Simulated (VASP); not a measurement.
The input files of a VASP run:

**KPOINTS**
```
Automatic mesh
0
Gamma
5 5 5
0 0 0
```

### INCAR
```
SYSTEM = PtBr2
PREC = Accurate
ENCUT = 400
EDIFF = 1E-6
NELM = 40
ALGO = Normal
LREAL = .FALSE.
LASPH = .TRUE.
ISMEAR = 0
SIGMA = 0.05
GGA = PE
LMAXMIX = 6
LWAVE = .FALSE.
LCHARG = .FALSE.
ISIF = 2
```

### POSCAR
```
PtBr2
1
    0.0000000000     2.9779060000     2.9779060000
    2.9779060000     0.0000000000     2.9779060000
    2.9779060000     2.9779060000     0.0000000000
Pt Br
1 3
Direct
  0.0000000000   0.0000000000   0.0000000000
  0.2500000000   0.2500000000   0.2500000000
  0.7500000000   0.7500000000   0.7500000000
  0.8000000000   0.8000000000   0.8000000000
```

POTCAR, in this order: Pt Br (PBE.64 set). Program: vasp_std.

Problem. Does this input run properly? What does VASP do?

Solution. There is a fault: one atom is typed twice, on or next to the same site. The run ends without an error.

standard output:
```
 POSCAR found type information on POSCAR PtBr
 POSCAR found :  2 types and       4 ions
 Reading from existing POTCAR
 Reading from existing POTCAR
 LDA part: xc-table for (Slater+PW92), standard interpolation

 -----------------------------------------------------------------------------
|                                                                             |
|           W    W    AA    RRRRR   N    N  II  N    N   GGGG   !!!           |
|           W    W   A  A   R    R  NN   N  II  NN   N  G    G  !!!           |
|           W    W  A    A  R    R  N N  N  II  N N  N  G       !!!           |
|           W WW W  AAAAAA  RRRRR   N  N N  II  N  N N  G  GGG   !            |
|           WW  WW  A    A  R   R   N   NN  II  N   NN  G    G                |
|           W    W  A    A  R    R  N    N  II  N    N   GGGG   !!!           |
|                                                                             |
|     The distance between some ions is very small. Please check the          |
|     nearest-neighbor list in the OUTCAR file.                               |
|     I HOPE YOU KNOW WHAT YOU ARE DOING!                                     |
|                                                                             |
 -----------------------------------------------------------------------------

 POSCAR, INCAR and KPOINTS ok, starting setup
 WAVECAR not read
 entering main loop
       N       E                     dE             d eps       ncg     rms          rms(c)
DAV:   1     0.995959048014E+03    0.99596E+03   -0.13293E+04   754   0.120E+03
DAV:   2     0.795653463645E+03   -0.20031E+03   -0.19542E+03   961   0.287E+02
DAV:   3     0.782174768480E+03   -0.13479E+02   -0.12855E+02   871   0.754E+01
DAV:   4     0.781765170176E+03   -0.40960E+00   -0.39083E+00   887   0.136E+01
DAV:   5     0.781755963930E+03   -0.92062E-02   -0.91928E-02   887   0.193E+00    0.878E+02
DAV:   6     0.789320464168E+03    0.75645E+01   -0.56910E+00   743   0.235E+01    0.502E+02
DAV:   7     0.789177754355E+03   -0.14271E+00   -0.22993E+01   923   0.444E+01    0.107E+02
DAV:   8     0.793519642140E+03    0.43419E+01   -0.13718E+01   873   0.314E+01    0.210E+01
DAV:   9     0.793424452266E+03   -0.95190E-01   -0.10980E+00   748   0.656E+00    0.141E+01
DAV:  10     0.793429170600E+03    0.47183E-02   -0.52240E-02   842   0.198E+00    0.636E+00
DAV:  11     0.793426985937E+03   -0.21847E-02   -0.27696E-02   808   0.935E-01    0.104E+01
DAV:  12     0.793429228987E+03    0.22430E-02   -0.31765E-03   855   0.470E-01    0.646E+00
DAV:  13     0.793430336812E+03    0.11078E-02   -0.16714E-03   852   0.233E-01    0.376E+00
DAV:  14     0.793430803366E+03    0.46655E-03   -0.78570E-04   907   0.152E-01    0.205E+00
DAV:  15     0.793430919331E+03    0.11596E-03   -0.25903E-04   950   0.925E-02    0.845E-01
DAV:  16     0.793430940672E+03    0.21341E-04   -0.69173E-05   900   0.471E-02    0.265E-01
DAV:  17     0.793430941631E+03    0.95935E-06   -0.10292E-05   943   0.188E-02    0.325E-02
DAV:  18     0.793430941434E+03   -0.19665E-06   -0.35225E-07   379   0.439E-03
   1 F= 0.79343094E+03 E0= 0.79343329E+03  d E =-.470629E-02
```

File OUTCAR:
```
------------------------ aborting loop because EDIFF is reached ----------------------------------------
  FORCE on cell =-STRESS in cart. coord.  units (eV):
  Direction    XX          YY          ZZ          XY          YZ          ZX
  --------------------------------------------------------------------------------------
  Total      466.6829713    466.6829713    466.6829713    442.9994931    442.9994931    442.9994931
  in kB    14156.9463656  14156.9463656  14156.9463656  13438.5020444  13438.5020444  13438.5020444
  external PRESSURE =   14156.9463656 kB  Pullay stress =       0.0000000 kB
  volume of cell :       52.82
      direct lattice vectors                 reciprocal lattice vectors
     0.000000000  2.977906000  2.977906000    -0.167903218  0.167903218  0.167903218
     2.977906000  0.000000000  2.977906000     0.167903218 -0.167903218  0.167903218
     2.977906000  2.977906000  0.000000000     0.167903218  0.167903218 -0.167903218
 POSITION                                       TOTAL-FORCE (eV/Angst)
 -----------------------------------------------------------------------------------
      0.00000      0.00000      0.00000         4.692363      4.692363      4.692363
      1.48895      1.48895      1.48895         0.668549      0.668549      0.668549
      4.46686      4.46686      4.46686     -1470.247330  -1470.247330  -1470.247330
      4.76465      4.76465      4.76465      1464.886417   1464.886417   1464.886417
 -----------------------------------------------------------------------------------
    total drift:                                0.016903      0.016903      0.016903
  FREE ENERGIE OF THE ION-ELECTRON SYSTEM (eV)
  ---------------------------------------------------
  free  energy   TOTEN  =       793.4309414345 eV

  energy  without entropy=      793.4356477268  energy(sigma->0) =      793.43329458
```
(Selected blocks of OUTCAR.)

To mend it, correct POSCAR.
File POSCAR:
```
PtBr2
1
    0.0000000000     2.9779060000     2.9779060000
    2.9779060000     0.0000000000     2.9779060000
    2.9779060000     2.9779060000     0.0000000000
Pt Br
1 2
Direct
  0.0000000000   0.0000000000   0.0000000000
  0.2500000000   0.2500000000   0.2500000000
  0.7500000000   0.7500000000   0.7500000000
```
The mended run (PBE GGA, plane waves, VASP's PBE PAW potentials (set 64)) converges, and its OSZICAR ends with
```
   1 F= -.58419251E+01 E0= -.58347411E+01  d E =-.143679E-01
```

The faulty cell has an odd electron count (31), which forces a metal in a run without spin polarisation. The mended cell has an even count (24) and comes out metallic too. Its fluorite structure is a hypothetical one for PtBr2, and the lattice was not relaxed.
